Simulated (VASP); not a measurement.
VASP runs on LaGaNi₄ (space group P-6m2) share one base input (PBEsol GGA, plane waves, VASP's PBE PAW potentials (set 64)) and change the settings named in each case.

File KPOINTS:
```
K-points
0
G
7 7 8
0 0 0
```

POSCAR:
```
LaGaNi4
1
    5.1485400000     0.0000000000     0.0000000000
   -2.5742700000     4.4587660000     0.0000000000
    0.0000000000     0.0000000000     3.8392400000
La Ga Ni
1 1 4
Direct
  0.0000000000   0.0000000000   0.0000000000
  0.3333330000   0.6666670000   0.0000000000
  0.6666670000   0.3333330000   0.0000000000
  0.9935400000   0.4967700000   0.5000000000
  0.5032300000   0.0064600000   0.5000000000
  0.5032300000   0.4967700000   0.5000000000
```

INCAR:
```
LWAVE = .False.
ISMEAR = -1   # Fermi-Dirac
PREC = Accurate
SIGMA = 0.05   # width (eV)
ISIF = 2
LCHARG = .False.
LREAL = .False.   # projection in real space or not
ALGO = Normal
GGA = PS   # PBEsol
SYSTEM = LaGaNi4
NELM = 100   # most electronic steps
EDIFF = 1E-6   # SCF stop (eV)
ENCUT = 300
LASPH = .True.
LMAXMIX = 6   # l cut-off of mixed one-centre charges
```

POTCAR, in this order: La Ga_d Ni (PBE.64 set). Program: vasp_std.

| change | E(σ→0) (eV/atom) | pressure (GPa) | largest force (eV/Å) | −TS (eV) |
|---|---|---|---|---|
| base run | -5.9681 | -2.63 | 0.020 | -0.0242 |
| GGA removed, POTCAR La Ga_d Ni (LDA.64 set) | -6.3469 | -6.92 | 0.057 | -0.0232 |
| GGA_COMPAT = .FALSE., LNONCOLLINEAR = .TRUE., LSORBIT = .TRUE., MAGMOM = 0.0 0.0 0.0 0.0 0.0 0.0 0.0 0.0 0.0 0.0 0.0 0.0 0.0 0.0 0.0 0.0 0.0 0.0, program vasp_ncl | -6.0251 | -2.66 | 0.017 | -0.0244 |
| KPOINTS 4×4×5 Γ-centred mesh | -5.9669 | -2.58 | 0.068 | -0.0277 |
 Energies of different potentials or functionals have different zeros.  At 300 eV the pressure can carry a Pulay error.

Left out are runs that ran out of time, are held back, or changed the cell or the kind of run, fixed moments of cells without a moment, rows past the twelfth, gaps on odd meshes, pressures of charged cells and columns that move by less than the noise.

The structure comes from a computed database's LaGaNi4 entry; how it stands against other phases isn't given here. The cell was not relaxed at this level.
